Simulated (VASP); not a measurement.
# InP: structure and properties in VASP, part 3 of 6

How well does r2SCAN reproduce what experiment finds for InP? The cell is relaxed first, and properties follow on it. Left out of this account: at least 1 further run (core levels: core levels are not valid at this level). The start is a cell from a database of measured crystal structures.

VASP 6.6.1, plane waves and PAW; the level of theory is named at each step.

So far, gap on the k-mesh (eV): 1.04 in steps 2, 3 and 4. The relaxed cell has a = 5.904 Å (conventional setting).

### Step 6. Density of states (r2SCAN)

Level of this step: r2SCAN; plane waves and PAW (In_d, P) (VASP).

A density of states needs more k-points than a total energy, and tetrahedra (ISMEAR = -5) or a smearing that fits the mesh; LORBIT projects the states on the PAW spheres. The mesh is finer than in the run before.

Contents of INCAR:

```
SYSTEM = InP
PREC = Accurate
ENCUT = 400
EDIFF = 1E-06
NELM = 100
ISMEAR = -5
SIGMA = 0.05
LREAL = .FALSE.
ALGO = Normal
METAGGA = R2SCAN
LASPH = .TRUE.
NBANDS = 21
LORBIT = 11
LWAVE = .FALSE.
LCHARG = .FALSE.
KPAR = 2
NEDOS = 2001
```

Contents of POSCAR:

```
InP
1.0
    0.0000000000      2.9518881636      2.9518881636
    2.9518881636      0.0000000000      2.9518881636
    2.9518881636      2.9518881636      0.0000000000
In P
1 1
Direct
    0.0000000000      0.0000000000      0.0000000000
    0.2500000000      0.2500000000      0.2500000000
```

Contents of KPOINTS:

```
Automatic mesh
0
Gamma
10 10 10
0 0 0
```

PAW data sets: In_d and P (PBE family, release 64).

Started as:

```bash
> mpirun -np 2 vasp_std
```

Log:

```text
[... set-up lines as in an earlier step ...]
 entering main loop
       N       E                     dE             d eps       ncg     rms          rms(c)
DAV:   1     0.947374940893E+02    0.94737E+02   -0.68255E+03  2030   0.802E+02
DAV:   2    -0.257169589490E+02   -0.12045E+03   -0.11301E+03  2165   0.250E+02
DAV:   3    -0.356022599374E+02   -0.98853E+01   -0.97853E+01  2376   0.689E+01
DAV:   4    -0.358877118596E+02   -0.28545E+00   -0.28518E+00  2450   0.115E+01
DAV:   5    -0.359029282698E+02   -0.15216E-01   -0.15215E-01  2879   0.239E+00    0.729E+00
DAV:   6    -0.323023842818E+02    0.36005E+01   -0.13688E+00  2596   0.213E+01    0.381E+00
DAV:   7    -0.322870626886E+02    0.15322E-01   -0.23142E-01  2312   0.295E+00    0.247E+00
DAV:   8    -0.322958650148E+02   -0.88023E-02   -0.14370E-02  2572   0.856E-01    0.111E+00
DAV:   9    -0.322974360516E+02   -0.15710E-02   -0.18369E-03  2204   0.272E-01    0.130E-01
DAV:  10    -0.322974666986E+02   -0.30647E-04   -0.30237E-04  2748   0.148E-01    0.149E-01
DAV:  11    -0.322975028991E+02   -0.36201E-04   -0.34458E-05  2357   0.457E-02    0.445E-02
DAV:  12    -0.322974963785E+02    0.65206E-05   -0.25974E-05  2339   0.551E-02    0.466E-02
DAV:  13    -0.322974962253E+02    0.15319E-06   -0.18799E-06  2368   0.829E-03
   1 F= -.32297496E+02 E0= -.32297496E+02  d E =0.000000E+00
```

It took 2.7 min on 2 MPI ranks of AMD EPYC 7571, shared host; peak memory 0.29 GiB; 4.8 min of CPU time.

Parts of OUTCAR (step 6):

```text
   k-points           NKPTS =     47   k-points in BZ     NKDIM =     47   number of bands    NBANDS=     21

   NELECT =      18.0000    total number of electrons

 E-fermi :   4.7884

 k-point     1 :       0.0000    0.0000    0.0000
  band No.  band energies     occupation
    ...
      5      -9.6729      2.00000
      6      -7.0749      2.00000
      7       4.7736      2.00000
      8       4.7736      2.00000
      9       4.7736      2.00000
     10       5.8149      0.00000
     11       9.2140      0.00000
     12       9.2140      0.00000
     13       9.2140      0.00000
     14      13.7854      0.00000
    ...

  Total        0.0138954      0.0138954      0.0138954     -0.0000000     -0.0000000      0.0000000
  in kB        0.4327662      0.4327662      0.4327662     -0.0000000     -0.0000000      0.0000000
  external PRESSURE =       0.4327662 kB  Pullay stress =       0.0000000 kB

  FREE ENERGIE OF THE ION-ELECTRON SYSTEM (eV)
  ---------------------------------------------------
  free  energy   TOTEN  =       -32.2974962253 eV

  energy  without entropy=      -32.2974962253  energy(sigma->0) =      -32.29749623

[... 7 parts as in an earlier step ...]

[... 10 further parts left out ...]
```

This step gave:

```yaml
irreducible_k_points: 47
free_energy_toten: -32.30 eV
fermi_energy: 4.788 eV
pressure: 0.04328 GPa
```

The density of states has structure finer than the step of the table below, so its rows give means over 0.5 eV, whole bins alone (the curve runs from -12.0 to 8.97 eV). Peaks (eV: height): total -5.49: 3.40, 3.07: 2.29, 4.82: 2.65, 6.06: 2.09; P p -5.49: 0.500, -3.00: 0.385, -1.09: 0.544, 4.82: 0.297; In p -3.08: 0.260, -2.25: 0.330, 4.82: 0.387, 6.06: 0.390; In s -5.58: 1.22, 3.07: 0.354; P s -9.48: 0.921, 3.07: 0.127.

States under -12.0 eV and over 9.0 eV are left out. The density of states by energy, zero at the valence-band top; means over each step; values in states/eV/cell:

```tsv
energy (eV)	total	P p	In p	In s	P s	In d
-11.5	0.236	6.9e-4	0.00208	0.0390	0.0864	0.00476
-11.0	0.459	0.00232	0.00857	0.0649	0.173	0.0170
-10.5	0.766	0.00403	0.0227	0.0841	0.305	0.0403
-10.0	1.43	0.00517	0.0599	0.100	0.617	0.0955
-9.5	1.09	0.00185	0.0606	0.0286	0.509	0.0827
-9.0	0	0	0	0	0	0
-8.5	0	0	0	0	0	0
-8.0	0	0	0	0	0	0
-7.5	0	0	0	0	0	0
-7.0	0	0	0	0	0	0
-6.5	0	0	0	0	0	0
-6.0	0.00793	0.00116	1.2e-4	0.00311	8.2e-5	6.0e-5
-5.5	1.93	0.283	0.0587	0.689	0.0477	0.0131
-5.0	0.774	0.117	0.0348	0.233	0.0418	0.0114
-4.5	0.441	0.0692	0.0234	0.115	0.0332	0.00957
-4.0	0.282	0.0465	0.0164	0.0653	0.0252	0.00774
-3.5	0.266	0.0500	0.0234	0.0425	0.0196	0.00715
-3.0	1.34	0.312	0.206	0.0453	0.0188	0.0231
-2.5	1.50	0.382	0.238	0.0419	0.0174	0.0271
-2.0	1.79	0.504	0.287	0.0300	0.0129	0.0392
-1.5	1.70	0.522	0.259	0.0199	0.00918	0.0488
-1.0	1.35	0.452	0.188	0.00921	0.00451	0.0498
-0.5	0.541	0.196	0.0606	0.00314	0.00168	0.0269
0.0	0.0724	0.0282	0.00644	9.5e-5	5.5e-5	0.00438
0.5	0	0	0	0	0	0
1.0	3.4e-4	2.1e-5	0	8.6e-5	8.5e-5	0
1.5	0.00932	9.5e-4	2.0e-4	0.00233	0.00217	1.2e-5
2.0	0.168	0.0145	0.0117	0.0332	0.0221	0.00331
2.5	0.927	0.0813	0.0818	0.147	0.0827	0.0256
3.0	1.96	0.206	0.163	0.302	0.115	0.0635
3.5	1.26	0.159	0.0986	0.177	0.0576	0.0453
4.0	0.847	0.107	0.0956	0.0831	0.0253	0.0290
4.5	1.43	0.173	0.204	0.0882	0.0298	0.0478
5.0	1.69	0.184	0.288	0.0600	0.0197	0.0590
5.5	1.32	0.111	0.304	0.0124	0.00663	0.0445
6.0	1.73	0.173	0.331	0.0247	0.0242	0.0648
6.5	1.05	0.126	0.188	0.0144	0.0205	0.0415
7.0	1.03	0.140	0.164	0.0136	0.0189	0.0472
7.5	1.37	0.188	0.189	0.0162	0.0205	0.0716
8.0	0.919	0.0967	0.114	0.0106	0.0110	0.0568
8.5	1.02	0.0881	0.0933	0.00929	0.00756	0.0788
```

The gap on this mesh is 1.04 eV. In the top eV of the valence band the largest shares in the PAW spheres are P p 36 % and In p 12 %; in the lowest eV of the conduction band, In s 24 %, P s 18 % and P p 10 %. The rest lies in smaller channels or between the spheres.

### Step 7. Zone-centre phonons (r2SCAN)

Zone-centre modes test whether the atoms sit at a minimum within this cell. IBRION = 6 takes the force constants from differences of forces between displaced cells, so the forces must be tight.

Contents of INCAR:

```
SYSTEM = InP
PREC = Accurate
ENCUT = 400
EDIFF = 1E-08
NELM = 100
ISMEAR = 0
SIGMA = 0.05
LREAL = .FALSE.
ALGO = Normal
METAGGA = R2SCAN
LASPH = .TRUE.
NBANDS = 15
LORBIT = 11
LWAVE = .FALSE.
LCHARG = .FALSE.
KPAR = 2
IBRION = 6
NFREE = 2
POTIM = 0.015
ISIF = 2
NSW = 1
```

POSCAR is that of step 6.

Contents of KPOINTS:

```
Automatic mesh
0
Gamma
13 13 13
0 0 0
```

Started as:

```bash
> mpirun -np 2 vasp_std
```

Log:

```text
[... set-up lines as in an earlier step ...]
 entering main loop
       N       E                     dE             d eps       ncg     rms          rms(c)
DAV:   1     0.792725389187E+02    0.79273E+02   -0.74591E+03  2541   0.112E+03
DAV:   2    -0.290006523483E+02   -0.10827E+03   -0.10420E+03  2779   0.282E+02
DAV:   3    -0.357162961286E+02   -0.67156E+01   -0.66868E+01  3290   0.756E+01
DAV:   4    -0.358937817255E+02   -0.17749E+00   -0.17744E+00  3216   0.133E+01
DAV:   5    -0.359031477658E+02   -0.93660E-02   -0.93658E-02  3848   0.251E+00    0.726E+00
DAV:   6    -0.323026353945E+02    0.36005E+01   -0.16819E+00  3185   0.299E+01    0.386E+00
DAV:   7    -0.322870360022E+02    0.15599E-01   -0.26729E-01  3003   0.410E+00    0.242E+00
DAV:   8    -0.322962767823E+02   -0.92408E-02   -0.17374E-02  3388   0.125E+00    0.107E+00
DAV:   9    -0.322977437886E+02   -0.14670E-02   -0.23305E-03  3028   0.395E-01    0.120E-01
DAV:  10    -0.322977544372E+02   -0.10649E-04   -0.36030E-04  3452   0.210E-01    0.153E-01
DAV:  11    -0.322977872993E+02   -0.32862E-04   -0.39420E-05  3619   0.569E-02    0.842E-02
DAV:  12    -0.322977816808E+02    0.56185E-05   -0.42767E-05  3220   0.982E-02    0.614E-02
DAV:  13    -0.322977814019E+02    0.27884E-06   -0.24953E-06  3269   0.115E-02    0.347E-02
DAV:  14    -0.322977814625E+02   -0.60567E-07   -0.13057E-07  3385   0.579E-03    0.198E-02
DAV:  15    -0.322977816073E+02   -0.14484E-06   -0.47635E-07  3353   0.141E-02    0.129E-02
DAV:  16    -0.322977815621E+02    0.45238E-07   -0.41886E-08  3108   0.281E-03    0.727E-03
DAV:  17    -0.322977816137E+02   -0.51675E-07   -0.15055E-08  2247   0.118E-03    0.151E-03
DAV:  18    -0.322977816126E+02    0.11580E-08   -0.29479E-09  1603   0.626E-04
   1 F= -.32297782E+02 E0= -.32297782E+02  d E =-.407640E-14
 Found     2 degrees of freedom:
 Finite differences POTIM= 0.01500 DOF=   2
 bond charge predicted
       N       E                     dE             d eps       ncg     rms          rms(c)
DAV:   1    -0.322911210242E+02    0.66606E-02   -0.12045E+00 12712   0.679E+00    0.305E-01
DAV:   2    -0.322968601334E+02   -0.57391E-02   -0.32732E-02 13838   0.164E+00    0.102E-01
DAV:   3    -0.322968890300E+02   -0.28897E-04   -0.35143E-04 14273   0.172E-01    0.873E-02
DAV:   4    -0.322969001053E+02   -0.11075E-04   -0.27092E-05 15820   0.578E-02    0.562E-02
DAV:   5    -0.322969096964E+02   -0.95912E-05   -0.12400E-05 13365   0.367E-02    0.112E-02
DAV:   6    -0.322969108726E+02   -0.11761E-05   -0.15478E-06 15111   0.126E-02    0.103E-02
DAV:   7    -0.322969109183E+02   -0.45695E-07   -0.72941E-08 14532   0.245E-03    0.619E-03
DAV:   8    -0.322969108611E+02    0.57144E-07   -0.70140E-08 13684   0.443E-03    0.259E-03
DAV:   9    -0.322969108352E+02    0.25930E-07   -0.19888E-08 11395   0.161E-03    0.851E-04
DAV:  10    -0.322969108465E+02   -0.11304E-07   -0.26994E-09  6377   0.922E-04    0.549E-04
DAV:  11    -0.322969108465E+02   -0.14097E-10   -0.11777E-09  6097   0.306E-04
   2 F= -.32296911E+02 E0= -.32296911E+02  d E =-.142553E-12
[...]
3 F= -.32296909E+02 E0= -.32296909E+02  d E =-.142985E-12
[...]
4 F= -.32296898E+02 E0= -.32296898E+02  d E =-.142680E-12
 Finite differences progress:
  Degree of freedom:   2/  2
  Displacement:        1/  2
  Total:               3/  4
 bond charge predicted
       N       E                     dE             d eps       ncg     rms          rms(c)
DAV:   1    -0.322944912199E+02    0.24069E-02   -0.25226E-01 10290   0.216E+00    0.274E-01
DAV:   2    -0.322968517764E+02   -0.23606E-02   -0.19918E-02 13477   0.930E-01    0.836E-02
DAV:   3    -0.322968648286E+02   -0.13052E-04   -0.40035E-04 11989   0.182E-01    0.378E-02
DAV:   4    -0.322968949795E+02   -0.30151E-04   -0.10772E-04 13446   0.933E-02    0.168E-02
DAV:   5    -0.322968994842E+02   -0.45047E-05   -0.16543E-05 12125   0.291E-02    0.817E-03
DAV:   6    -0.322968996481E+02   -0.16384E-06   -0.10933E-06 16226   0.884E-03    0.651E-03
DAV:   7    -0.322968997236E+02   -0.75531E-07   -0.33977E-07 12560   0.474E-03    0.169E-03
DAV:   8    -0.322968997322E+02   -0.85993E-08   -0.69777E-08 14411   0.182E-03
   5 F= -.32296900E+02 E0= -.32296900E+02  d E =-.142709E-12
 Finite differences progress:
  Degree of freedom:   2/  2
  Displacement:        2/  2
  Total:               4/  4
```

Wall time 42 min (2 MPI ranks); peak memory 0.72 GiB.

OUTCAR, selected parts (step 7):

```text
   k-points           NKPTS =     84   k-points in BZ     NKDIM =     84   number of bands    NBANDS=     15

   NELECT =      18.0000    total number of electrons

 E-fermi :   5.0156

 k-point     1 :       0.0000    0.0000    0.0000
  band No.  band energies     occupation
    ...
      5      -9.6725      2.00000
      6      -7.0750      2.00000
      7       4.7444      2.00000
      8       4.7738      2.00000
      9       4.8016      2.00000
     10       5.8149      0.00000
     11       9.1975      0.00000
     12       9.2138      0.00000
     13       9.2319      0.00000
     14      13.7850      0.00000
    ...

  Total        0.0036597      0.0061512      0.0061512      0.0000000      0.1139600      0.0000000
  in kB        0.1139782      0.1915750      0.1915750      0.0000000      3.5492225      0.0000000
  external PRESSURE =       0.1657094 kB  Pullay stress =       0.0000000 kB

 POSITION                                       TOTAL-FORCE (eV/Angst)
 -----------------------------------------------------------------------------------
      0.00000      0.00000      0.00000        -0.117570      0.000000      0.000000
      1.46094      1.47594      1.47594         0.117570     -0.000000     -0.000000
 -----------------------------------------------------------------------------------
    total drift:                                0.000102      0.000000      0.000000

  FREE ENERGIE OF THE ION-ELECTRON SYSTEM (eV)
  ---------------------------------------------------
  free  energy   TOTEN  =       -32.2968997322 eV

  energy  without entropy=      -32.2968997322  energy(sigma->0) =      -32.29689973

 Eigenvectors and eigenvalues of the dynamical matrix
 ----------------------------------------------------

   1 f  =    8.857462 THz    55.653074 2PiTHz  295.453125 cm-1    36.631502 meV
             X         Y         Z           dx          dy          dz
      0.000000  0.000000  0.000000    -0.459751    0.000000    0.000000
      1.475944  1.475944  1.475944     0.888048    0.000000    0.000000

   2 f  =    8.857462 THz    55.653074 2PiTHz  295.453125 cm-1    36.631502 meV
             X         Y         Z           dx          dy          dz
      0.000000  0.000000  0.000000     0.000000   -0.459751    0.000000
      1.475944  1.475944  1.475944     0.000000    0.888048    0.000000

   3 f  =    8.857462 THz    55.653074 2PiTHz  295.453125 cm-1    36.631502 meV
             X         Y         Z           dx          dy          dz
      0.000000  0.000000  0.000000     0.000000    0.000000   -0.459751
      1.475944  1.475944  1.475944     0.000000    0.000000    0.888048

   4 f/i=    0.011701 THz     0.073520 2PiTHz    0.390306 cm-1     0.048392 meV
             X         Y         Z           dx          dy          dz
      0.000000  0.000000  0.000000    -0.888048    0.000000    0.000000
      1.475944  1.475944  1.475944    -0.459751    0.000000    0.000000

   5 f/i=    0.011701 THz     0.073520 2PiTHz    0.390306 cm-1     0.048392 meV
             X         Y         Z           dx          dy          dz
      0.000000  0.000000  0.000000     0.000000    0.888048    0.000000
      1.475944  1.475944  1.475944     0.000000    0.459751    0.000000

   6 f/i=    0.011701 THz     0.073520 2PiTHz    0.390306 cm-1     0.048392 meV
             X         Y         Z           dx          dy          dz
      0.000000  0.000000  0.000000     0.000000    0.000000    0.888048
      1.475944  1.475944  1.475944     0.000000    0.000000    0.459751

 ELASTIC MODULI CONTR FROM IONIC RELAXATION (kBar)
 Direction    XX          YY          ZZ          XY          YZ          ZX
 --------------------------------------------------------------------------------
 XX          -0.0000     -0.0000     -0.0000     -0.0000     -0.0000      0.0000
 YY          -0.0000     -0.0000     -0.0000     -0.0000     -0.0000     -0.0000
 ZZ          -0.0000     -0.0000     -0.0000     -0.0000     -0.0000      0.0000
 XY          -0.0000     -0.0000     -0.0000   -231.2517      0.0000      0.0000
 YZ          -0.0000     -0.0000     -0.0000      0.0000   -231.2517      0.0000
 ZX           0.0000     -0.0000      0.0000      0.0000      0.0000   -231.2517
 --------------------------------------------------------------------------------

[... 6 parts as in an earlier step ...]

[... 10 further parts left out ...]
```

CONTCAR:

```
InP
   1.00000000000000
     0.0000000000000000    2.9518881636000001    2.9518881636000001
     2.9518881636000001    0.0000000000000000    2.9518881636000001
     2.9518881636000001    2.9518881636000001    0.0000000000000000
  In              P
     1     1
Direct
     0.0000000000000000    0.0000000000000000    0.0000000000000000
     0.2525407466625881    0.2474592533374119    0.2474592533374119
```

The last energy, forces, stress and levels in OUTCAR belong to the last displaced cell, not to the cell of POSCAR.

This step gave:

- bands: 15
- irreducible k-points: 84
- pressure of the cell: 0.01039 GPa
- largest force of the cell: 0 eV/Å

Transverse limit, no LO-TO splitting. The modes at Γ (shares of kinetic energy by element, %):

```tsv
mode	frequency (cm⁻¹)	symmetry	In %	P %
1	-0.4	acoustic	79	21
2	-0.4	acoustic	79	21
3	-0.4	acoustic	79	21
4	295.5	T2	21	79
5	295.5	T2	21	79
6	295.5	T2	21	79
```

Displacements in mode 5 (295.5 cm⁻¹), the largest set to 1:
```
In1  0.00 -0.27  0.00
P2   0.00  1.00  0.00
```

The three acoustic modes lie within 0.4 cm⁻¹ of zero, and all others are real. By the characters of their eigenvectors the optical modes sort into (cm⁻¹) Raman active: T2 295; infrared active: T2 295.

[end of part 3 of 6]

[Lines on the potential files, build, host, timing and source positions are cut from VASP's logs without a mark.]

[Logs are printed without paths, hosts, clocks, repeated set-up lines and the standing remarks that a program may print on its own settings, such as how far it seeks lower states.]

[Hosts, paths, dates, database ids (printed as entryN), source tags and the programs' standing remarks are cut or masked in the printed files.]

[A measured line is paired with the nearest computed mode of its activity, which favours agreement.]

[In band tables of VASP the shares of atoms and orbitals are scaled to a sum of 1 inside the atoms' spheres.]
